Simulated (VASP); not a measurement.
All values below come from LDA (Ceperley-Alder, Perdew-Zunger), VASP's LDA PAW potentials (set 64) (plane waves; VASP).

VASP input:

INCAR:
```
SYSTEM = VN
PREC = Accurate
ENCUT = 620
EDIFF = 1E-6
NELM = 100
ALGO = Normal
LREAL = .FALSE.
LASPH = .TRUE.
ISMEAR = 1
SIGMA = 0.1
LMAXMIX = 4
LWAVE = .FALSE.
LCHARG = .FALSE.
IBRION = 2
ISIF = 3
NSW = 40
EDIFFG = -0.02
PSTRESS = 50
```

**KPOINTS**
```
Regular mesh
0
gamma
  16 16 16
0 0 0
```

File POSCAR:
```
VN
1.0
  0.0000000000   2.0143456030   2.0143456030
  2.0143456030   0.0000000000   2.0143456030
  2.0143456030   2.0143456030   0.0000000000
V N
1 1
Cart
  0.0000000000   0.0000000000   0.0000000000
  2.0143456030   2.0143456030   2.0143456030
```

POTCAR, in this order: V_sv N (LDA.64 set). Program: vasp_std.

Q: Predict the energy per atom (σ→0), pressure, band gap (on the k-mesh).

A: 
```json
{
  "energy per atom (σ→0)": "-10.760 eV/atom",
  "band gap (on the k-mesh)": "none (metal, semimetal or under 0.01 eV)",
  "pressure": "4.91 GPa"
}
```

File OSZICAR:
```
...
DAV:   8    -0.215659764118E+02    0.10219E+00   -0.89069E-01  4104   0.146E+01    0.218E+00
DAV:   9    -0.215211231413E+02    0.44853E-01   -0.11839E-01  4562   0.538E+00    0.333E-01
DAV:  10    -0.215206658105E+02    0.45733E-03   -0.68737E-03  3980   0.101E+00    0.270E-01
DAV:  11    -0.215205048748E+02    0.16094E-03   -0.45652E-04  3880   0.292E-01    0.500E-02
DAV:  12    -0.215205104898E+02   -0.56149E-05   -0.58684E-05  3875   0.788E-02    0.574E-02
DAV:  13    -0.215205038248E+02    0.66650E-05   -0.28514E-05  3840   0.643E-02    0.294E-03
DAV:  14    -0.215205038008E+02    0.23991E-07   -0.44601E-07  1945   0.753E-03
   1 F= -.21010361E+02 E0= -.21010368E+02  d E =-.210104E+02
```

The compound is VN in the rock salt structure, which distorts at low temperature. It was relaxed first under an external pressure of 5 GPa. F and E0 in the last line of OSZICAR include the pV term of this pressure, while the energy per atom leaves it out. The run is not spin-polarised, so no magnetic state was tried. VASP warned that the highest computed band is occupied at some k-points, and advised more bands.
